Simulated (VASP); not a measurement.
Computed with PBEsol GGA, VASP's PBE PAW potentials (set 64) (plane waves; VASP).

VASP ran on this input.

POSCAR:
```
VZn2N3
1
    4.7234534131    -2.7654829353     0.0000000000
    4.7234534131     2.7654829353     0.0000000000
    0.0000000000     0.0000000000     5.2237311217
V Zn N
2 4 6
Direct
  0.1617878183   0.8382121817   0.4236905782
  0.8382121817   0.1617878183   0.9236905782
  0.5024509466   0.8306207999   0.9272647508
  0.4975490534   0.1693792001   0.4272647508
  0.1693792001   0.4975490534   0.9272647508
  0.8306207999   0.5024509466   0.4272647508
  0.4725637318   0.8330059481   0.3928337478
  0.5274362682   0.1669940519   0.8928337478
  0.1669940519   0.5274362682   0.3928337478
  0.8330059481   0.4725637318   0.8928337478
  0.1470717891   0.8529282109   0.8804824248
  0.8529282109   0.1470717891   0.3804824248
```

### INCAR
```
# general
SYSTEM  =VZn2N3
PREC    =Accurate
ENCUT   =520   # plane-wave cut-off (eV)
LREAL   =F   # projection in real space or not
LASPH   =T   # aspherical one-centre terms

# electronic loop
EDIFF   =1E-7   # SCF stop (eV)
NELM    =100   # most electronic steps
ALGO    =Normal   # blocked Davidson
LMAXMIX =4

# smearing
ISMEAR  =0   # Gaussian
SIGMA   =0.01   # width (eV)

# functional
GGA     =PS   # PBEsol

# ions
ISIF    =2

# output
LWAVE   =F
LCHARG  =F

# other
LCALCPOL=T
DIPOL   =0.123 0.137 0.151
```

File KPOINTS:
```
Automatic mesh
0
Gamma
5 5 5
0 0 0
```

POTCAR, in this order: V_sv Zn N (PBE.64 set). Program: vasp_std.

The run wrote:

**OSZICAR**
```
       N       E                     dE             d eps       ncg     rms          rms(c)
DAV:   1     0.130006211314E+04    0.13001E+04   -0.52232E+04  3428   0.228E+03
DAV:   2     0.127331810366E+03   -0.11727E+04   -0.11336E+04  3348   0.614E+02
DAV:   3    -0.846867173523E+02   -0.21202E+03   -0.20495E+03  3810   0.230E+02
DAV:   4    -0.101980118903E+03   -0.17293E+02   -0.17195E+02  3692   0.673E+01
DAV:   5    -0.102482383743E+03   -0.50226E+00   -0.50102E+00  4068   0.118E+01    0.704E+01
DAV:   6    -0.942215389494E+02    0.82608E+01   -0.17157E+02  4882   0.112E+02    0.434E+01
DAV:   7    -0.845297134991E+02    0.96918E+01   -0.16089E+02  4524   0.134E+02    0.358E+01
DAV:   8    -0.836891624908E+02    0.84055E+00   -0.37872E+01  4236   0.505E+01    0.216E+01
DAV:   9    -0.805674557018E+02    0.31217E+01   -0.55525E+00  4556   0.236E+01    0.670E+00
DAV:  10    -0.803521938156E+02    0.21526E+00   -0.21209E+00  4144   0.947E+00    0.344E+00
DAV:  11    -0.803114676931E+02    0.40726E-01   -0.28249E-01  4430   0.343E+00    0.134E+00
DAV:  12    -0.803193093485E+02   -0.78417E-02   -0.15049E-01  4172   0.279E+00    0.169E+00
DAV:  13    -0.803088025601E+02    0.10507E-01   -0.25048E-02  3818   0.144E+00    0.623E-01
DAV:  14    -0.803070724252E+02    0.17301E-02   -0.78504E-03  3926   0.601E-01    0.992E-02
DAV:  15    -0.803070997367E+02   -0.27312E-04   -0.62785E-04  4438   0.230E-01    0.118E-01
DAV:  16    -0.803070936786E+02    0.60581E-05   -0.12844E-04  3776   0.869E-02    0.291E-02
DAV:  17    -0.803070996269E+02   -0.59483E-05   -0.26598E-05  3892   0.314E-02    0.396E-02
DAV:  18    -0.803070945133E+02    0.51135E-05   -0.95946E-06  4054   0.268E-02    0.175E-02
DAV:  19    -0.803070938427E+02    0.67065E-06   -0.32391E-06  3902   0.133E-02    0.163E-03
DAV:  20    -0.803070938759E+02   -0.33182E-07   -0.27993E-07  2662   0.450E-03
   1 F= -.80307094E+02 E0= -.80307094E+02  d E =-.337932E-89
```

OUTCAR:
```
------------------------ aborting loop because EDIFF is reached ----------------------------------------
  FORCE on cell =-STRESS in cart. coord.  units (eV):
  Direction    XX          YY          ZZ          XY          YZ          ZX
  --------------------------------------------------------------------------------------
  Total       18.6900791     19.3726147     -6.3509040      0.0000000      0.0000000      0.0000000
  in kB      219.4220627    227.4350496    -74.5597940      0.0000000      0.0000000      0.0000000
  external PRESSURE =     124.0991061 kB  Pullay stress =       0.0000000 kB
  volume of cell :      136.47
      direct lattice vectors                 reciprocal lattice vectors
     4.723453413 -2.765482935  0.000000000     0.105854754 -0.180800248  0.000000000
     4.723453413  2.765482935  0.000000000     0.105854754  0.180800248  0.000000000
     0.000000000  0.000000000  5.223731122     0.000000000  0.000000000  0.191434049
 POSITION                                       TOTAL-FORCE (eV/Angst)
 -----------------------------------------------------------------------------------
      4.72345      1.87064      2.21325        -0.000000     -0.290269      2.425041
      4.72345     -1.87064      4.82511        -0.000000      0.290269      2.425041
      6.29670      0.90755      4.84378         0.217256     -0.142424      0.266418
      3.15020     -0.90755      2.23192        -0.217256      0.142424      0.266418
      3.15020      0.90755      4.84378        -0.217256     -0.142424      0.266418
      6.29670     -0.90755      2.23192         0.217256      0.142424      0.266418
      6.16680      0.99680      2.05206         1.300064     -0.721194     -0.596771
      3.28011     -0.99680      4.66392        -1.300064      0.721194     -0.596771
      3.28011      0.99680      2.05206        -1.300064     -0.721194     -0.596771
      6.16680     -0.99680      4.66392         1.300064      0.721194     -0.596771
      4.72345      1.95203      4.59940        -0.000000     -1.548993     -1.764335
      4.72345     -1.95203      1.98754        -0.000000      1.548993     -1.764335
 -----------------------------------------------------------------------------------
    total drift:                               -0.000006      0.000000      0.000955
  FREE ENERGIE OF THE ION-ELECTRON SYSTEM (eV)
  ---------------------------------------------------
  free  energy   TOTEN  =       -80.3070938759 eV

  energy  without entropy=      -80.3070938759  energy(sigma->0) =      -80.30709388

            Ionic dipole moment: p[ion]=(    32.87524    -4.02654     7.74242 ) |e| Angst

 Total electronic dipole moment: p[elc]=(     0.00000     0.00000    -2.76218 ) |e| Angst
```
(Selected blocks of OUTCAR.)

**OUTCAR**
```
 val. band max:        3.2929928553   @ k =   0.4000   0.4000   0.0000

 cond. band min:       5.0480790773   @ k =  -0.4000   0.2000   0.0000


 Fermi energy:         3.4332434463

 k-point     1 :       0.0000    0.0000    0.0000
  band No.  band energies     occupation
      1     -60.1138      2.00000
      2     -60.1054      2.00000
      3     -34.2783      2.00000
      4     -34.2500      2.00000
      5     -34.2149      2.00000
      6     -34.2062      2.00000
      7     -34.1735      2.00000
      8     -34.1078      2.00000
      9     -11.3345      2.00000
     10     -10.1869      2.00000
     11      -9.5503      2.00000
     12      -9.5457      2.00000
     13      -9.3990      2.00000
     14      -9.3870      2.00000
     15      -2.7791      2.00000
     16      -2.7765      2.00000
     17      -2.7664      2.00000
     18      -2.7601      2.00000
     19      -2.2975      2.00000
     20      -2.2965      2.00000
     21      -2.2728      2.00000
     22      -2.2508      2.00000
     23      -2.2068      2.00000
     24      -2.1367      2.00000
     25      -2.1256      2.00000
     26      -2.0843      2.00000
     27      -1.9988      2.00000
     28      -1.8367      2.00000
     29      -1.8023      2.00000
     30      -1.6973      2.00000
     31      -1.6619      2.00000
     32      -1.6494      2.00000
     33      -1.5858      2.00000
     34      -1.5668      2.00000
     35      -1.3137      2.00000
     36      -0.5229      2.00000
     37      -0.3984      2.00000
     38      -0.3508      2.00000
     39      -0.0305      2.00000
     40       0.0321      2.00000
     41       0.1343      2.00000
     42       0.5572      2.00000
     43       0.7430      2.00000
     44       1.2991      2.00000
     45       1.3015      2.00000
     46       1.6151      2.00000
     47       1.6239      2.00000
     48       1.6612      2.00000
     49       1.7471      2.00000
     50       1.7755      2.00000
     51       1.7850      2.00000
...
```

The structure comes from a computed database's VZn2N3 entry (Cmc2_1); how it stands against other phases isn't given here. It was relaxed first, then its atoms were moved 0.7 of the way towards a centrosymmetric arrangement in the fixed cell, as one step of a polarisation path. So this isn't the equilibrium structure, and the forces and stress are large. The run is not spin-polarised, so no magnetic state was tried.
